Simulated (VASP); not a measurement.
Here is a VASP 6.6.1 calculation.

Contents of INCAR:

```
ALGO     = Normal         # electronic algorithm
EDIFF    = 1E-7           # SCF threshold, eV
ENCUT    = 520            # plane-wave cutoff, eV
GGA      = PE             # functional
ISIF     = 2              # what is computed and relaxed
ISMEAR   = 0              # smearing method
KPAR     = 2            
LASPH    = True           # aspherical terms in the spheres
LCHARG   = True           # write CHGCAR
LREAL    = False          # projectors in reciprocal space
LVHAR    = True         
LWAVE    = False          # write WAVECAR
NELM     = 80             # most SCF steps
PREC     = Accurate       # precision mode
SIGMA    = 0.05           # smearing width, eV
```

Contents of KPOINTS:

```
k-points
0
Gamma
  7 5 4
```

File POSCAR:

```
InGe2P
1.0
    4.0937264739      0.0000000000      0.0000000000
    0.0000000000      5.7894035000      0.0000000000
    0.0000000000      0.0000000000      8.1916838946
Ge In P
4 2 2
Direct
    0.0000000000      0.0000000000      0.0000000000
    0.5000000000      0.5000000000      0.2391231368
    0.0000000000      0.2500000000      0.2391231368
    0.5000000000      0.7500000000      0.0000000000
    0.0000000000      0.0000000000      0.4782462736
    0.5000000000      0.5000000000      0.7391231368
    0.0000000000      0.2500000000      0.7391231368
    0.5000000000      0.7500000000      0.4782462736
```

Potentials or basis: VASP PAW PBE potentials, release 64 (Ge_d, In_d, P).

Command:

```sh
$ cat potpaw_PBE.64/Ge_d/POTCAR potpaw_PBE.64/In_d/POTCAR potpaw_PBE.64/P/POTCAR > POTCAR
$ mpirun -np 2 vasp_std > vasp.out
```

(1) Predict the largest force.

(2) Predict the band gap on the k mesh.

(3) What does it give for the pressure?

Answers

(1) 1.929 eV/Å.

(2) 0.22 eV, direct.

(3) 3.0 GPa.

Caveat: spin-orbit coupling is left out, which moves the levels of the heavy elements.

Timing: the VASP run behind this (8 atoms in its input) took 3.6 min (wall time) on 2 MPI ranks of Intel Xeon Platinum 8488C (Sapphire Rapids). The host was shared with other jobs, which can slow a run.
